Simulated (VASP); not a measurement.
A 63-atom supercell of CdTe (zinc blende) holds Te vacancy in charge state -1. It is relaxed twice, with the total moment held at 1 and at 3 μB. These are PBE GGA, VASP's PBE PAW potentials (set 64) (plane waves; VASP 6.6.1) values and carry that method's errors. Numerical set-up: PREC = Normal, LREAL = Auto, ISYM = 0, NELECT = 571.0, EDIFF = 1E-5, 400 eV cut-off, 1×1×1 Γ-centred mesh, Gaussian smearing of 0.050 eV, potentials Cd Te.

The cell is charged, with a uniform compensating background. The supercell is sampled at Γ alone, which is coarse: total energies, pressure and levels can be off, energies of defects by several tenths of an eV.

Q: Which spin state lies lower, and by how much?

A: The state with 1 μB lies lower, by 1.24 eV. Its spin is spread thinly over the cell rather than gathered on the vacancy's neighbours: the extra electron sits in a state like the host's conduction band, so this is not the spin splitting of a well-localised defect level.

The cell is a supercell with a defect, built from CdTe (zinc blende).
